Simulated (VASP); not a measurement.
Computed with PBE GGA, VASP's PBE PAW potentials (set 64) (plane waves; VASP).

VASP ran on this input.

### INCAR
```
SYSTEM = Mg
PREC = Accurate; ENCUT = 480; LREAL = .FALSE.
LASPH = .TRUE.
EDIFF = 1E-7; NELM = 100; ALGO = Normal
ISMEAR = 1; SIGMA = 0.1
GGA = PE
ISIF = 2
LWAVE = .FALSE.; LCHARG = .FALSE.
```

**KPOINTS**
```
Automatic mesh
0
Gamma
12 12 8
0 0 0
```

POSCAR:
```
Mg
1
    1.6121510819    -2.7843020335     0.0000000000
    1.5982496367     2.7762760317     0.0000000000
    0.0000000000     0.0000000000     5.1135469848
Mg
2
Direct
  0.3333330000   0.6666670000   0.2500000000
  0.6666670000   0.3333330000   0.7500000000
```

POTCAR, in this order: Mg (PBE.64 set). Program: vasp_std.

Output

**OSZICAR**
```
       N       E                     dE             d eps       ncg     rms          rms(c)
DAV:   1    -0.133206145705E+00   -0.13321E+00   -0.12743E+03  4440   0.446E+02
DAV:   2    -0.300058023691E+01   -0.28674E+01   -0.26902E+01  5904   0.276E+01
DAV:   3    -0.302473797406E+01   -0.24158E-01   -0.23951E-01  6162   0.321E+00
DAV:   4    -0.302480615387E+01   -0.68180E-04   -0.68179E-04  6048   0.147E-01
DAV:   5    -0.302480653360E+01   -0.37973E-06   -0.37989E-06  6132   0.818E-03    0.966E-01
DAV:   6    -0.301876059582E+01    0.60459E-02   -0.57896E-04  5238   0.281E-01    0.619E-01
DAV:   7    -0.301128580657E+01    0.74748E-02   -0.22672E-03  4788   0.486E-01    0.342E-02
DAV:   8    -0.301129851484E+01   -0.12708E-04   -0.12994E-05  6906   0.320E-02    0.775E-03
DAV:   9    -0.301129722551E+01    0.12893E-05   -0.12905E-06  4992   0.799E-03    0.637E-04
DAV:  10    -0.301129699817E+01    0.22734E-06   -0.46872E-09  3762   0.654E-04    0.128E-04
DAV:  11    -0.301129697965E+01    0.18526E-07   -0.55941E-10  2784   0.217E-04
   1 F= -.30112970E+01 E0= -.30114001E+01  d E =0.309363E-03
```

### OUTCAR
```
------------------------ aborting loop because EDIFF is reached ----------------------------------------
  FORCE on cell =-STRESS in cart. coord.  units (eV):
  Direction    XX          YY          ZZ          XY          YZ          ZX
  --------------------------------------------------------------------------------------
  Total        0.0085010      0.0099428      0.0189919      0.0392342      0.0000000      0.0000000
  in kB        0.2984097      0.3490218      0.6666676      1.3772303      0.0000000      0.0000000
  external PRESSURE =       0.4380330 kB  Pullay stress =       0.0000000 kB
  volume of cell :       45.64
      direct lattice vectors                 reciprocal lattice vectors
     1.612151082 -2.784302033  0.000000000     0.311039946 -0.179059818  0.000000000
     1.598249637  2.776276032  0.000000000     0.311939139  0.180617266  0.000000000
     0.000000000  0.000000000  5.113546985     0.000000000  0.000000000  0.195558974
 POSITION                                       TOTAL-FORCE (eV/Angst)
 -----------------------------------------------------------------------------------
      1.60288      0.92275      1.27839        -0.004633     -0.000114     -0.000000
      1.60752     -0.93078      3.83516         0.004633      0.000114      0.000000
 -----------------------------------------------------------------------------------
    total drift:                                0.000000      0.000000     -0.000000
  FREE ENERGIE OF THE ION-ELECTRON SYSTEM (eV)
  ---------------------------------------------------
  free  energy   TOTEN  =        -3.0112969796 eV

  energy  without entropy=       -3.0116063430  energy(sigma->0) =       -3.01140010
```
(Selected blocks of OUTCAR.)

The compound is Mg in the hcp structure. This cell was strained or had an atom moved on purpose.
